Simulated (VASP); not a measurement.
VASP runs on PrBr3 (space group Pm-3m) share one base input (PBE GGA, plane waves, VASP's PBE PAW potentials (set 64)) and change the settings named in each case.

### INCAR
```
# general
SYSTEM  = PrBr3
PREC    = Accurate
ENCUT   = 300
LREAL   = .FALSE.
LASPH   = .TRUE.   # aspherical one-centre terms

# electronic loop
EDIFF   = 1E-6
NELM    = 100   # most electronic steps
ALGO    = Normal
LMAXMIX = 6   # l cut-off of mixed one-centre charges

# smearing
ISMEAR  = 0   # Gaussian
SIGMA   = 0.272

# functional
GGA     = PE   # PBE

# spin
ISPIN   = 2   # spin-polarised
MAGMOM  = 2.0 0.0 0.0 0.0

# ions
ISIF    = 2   # forces and stress, cell fixed

# output
LWAVE   = .FALSE.
LCHARG  = .FALSE.
LORBIT  = 11
```

POSCAR:
```
PrBr3
1
    5.6331030000     0.0000000000     0.0000000000
    0.0000000000     5.6331030000     0.0000000000
    0.0000000000     0.0000000000     5.6331030000
Pr Br
1 3
Direct
  0.0000000000   0.0000000000   0.0000000000
  0.5000000000   0.0000000000   0.0000000000
  0.0000000000   0.0000000000   0.5000000000
  0.0000000000   0.5000000000   0.0000000000
```

### KPOINTS
```
Regular mesh
0
G
3 3 3
```

POTCAR, in this order: Pr Br (PBE.64 set). Program: vasp_std.

```csv
change,E(σ→0) (eV/atom),pressure (GPa),−TS (eV)
base run,-4.4211,2.24,-0.2057
"GGA_COMPAT = .FALSE., ISPIN removed, LNONCOLLINEAR = .TRUE., LSORBIT = .TRUE., MAGMOM = 0.0 0.0 2.0 0.0 0.0 0.0 0.0 0.0 0.0 0.0 0.0 0.0, program vasp_ncl",-4.5335,2.25,-0.2064
KPOINTS 5×5×5 Γ-centred mesh,-4.4263,2.18,-0.2057
"LDAU = .TRUE., LDAUJ = 0 0, LDAUL = 3 -1, LDAUTYPE = 2, LDAUU = 7.0 0",-3.7308,3.44,-0.1918
```
 Energies of different potentials or functionals have different zeros.  At 300 eV the pressure can carry a Pulay error.

Left out are runs that ran out of time, are held back, or changed the cell or the kind of run, fixed moments of cells without a moment, rows past the twelfth, gaps on odd meshes, pressures of charged cells and columns that move by less than the noise.

The structure was generated: PrBr3 was put into an ordered model structure, which need not be its known phase. The cell was not relaxed at this level. The large −TS in every row shows partly filled levels at the Fermi level: cubic symmetry and the wide smearing spread the two Pr 4f electrons over degenerate orbitals. With U this fractional filling is penalised, so the energy and pressure of the +U row belong to a symmetry-held state, not to the +U ground state, which should have whole 4f occupations and a lower energy.
